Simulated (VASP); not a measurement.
Level of theory: LDA (Ceperley-Alder, Perdew-Zunger), VASP's LDA PAW potentials (set 64) (plane waves; VASP).

VASP ran on this input.

POSCAR:
```
BN
1
    1.2347379184    -2.1386290281     0.0000000000
    1.2347379184     2.1386290281     0.0000000000
   -0.0000000000     0.0000000000     4.0873820303
B N
2 2
Direct
  0.6666670000   0.3333330000   0.5004748417
  0.3333330000   0.6666670000   0.0004748417
  0.6666670000   0.3333330000   0.8745251583
  0.3333330000   0.6666670000   0.3745251583
```

**INCAR**
```
NELM=100   ! most electronic steps
LASPH=.TRUE.
PREC=Accurate
ENCUT=620
IBRION=2   ! conjugate gradients
PSTRESS=300
SYSTEM=BN
SIGMA=0.05   ! width (eV)
ISIF=3
NSW=40   ! most ionic steps
LCHARG=.FALSE.
EDIFFG=-0.02   ! ionic stop
LWAVE=.FALSE.
ISMEAR=0
ALGO=Normal   ! blocked Davidson
EDIFF=1E-6   ! SCF stop (eV)
LREAL=.FALSE.   ! projection in real space or not
```

File KPOINTS:
```
Automatic mesh
0
Gamma
10 10 6
0 0 0
```

POTCAR, in this order: B N (LDA.64 set). Program: vasp_std.

Problem. Estimate the energy per atom (σ→0), without the PV term.

Solution. 
| Property | Value |
|---|---|
| energy per atom (σ→0) | -9.657 eV/atom |

**OSZICAR**
```
...
DAV:   6    -0.389835764304E+02    0.22825E+01   -0.53170E+00  1564   0.194E+01    0.471E+00
DAV:   7    -0.386963769159E+02    0.28720E+00   -0.31439E-01  1604   0.515E+00    0.265E+00
DAV:   8    -0.386277328943E+02    0.68644E-01   -0.10107E-01  1544   0.284E+00    0.235E-01
DAV:   9    -0.386269629341E+02    0.76996E-03   -0.22575E-03  1732   0.476E-01    0.136E-01
DAV:  10    -0.386269221483E+02    0.40786E-04   -0.11828E-04  1616   0.119E-01    0.195E-02
DAV:  11    -0.386269200728E+02    0.20755E-05   -0.20141E-05  1696   0.378E-02    0.113E-02
DAV:  12    -0.386269199312E+02    0.14159E-06   -0.17811E-06  1080   0.133E-02
   1 F= -.34584921E+02 E0= -.34584921E+02  d E =-.345849E+02
```

The compound is BN in the wurtzite structure, a metastable high-pressure form. It was relaxed first under an external pressure of 30 GPa. With PSTRESS set, F and E0 in the last line of OSZICAR include the PV term and so are enthalpies of the cell; the energy in the table leaves that term out.
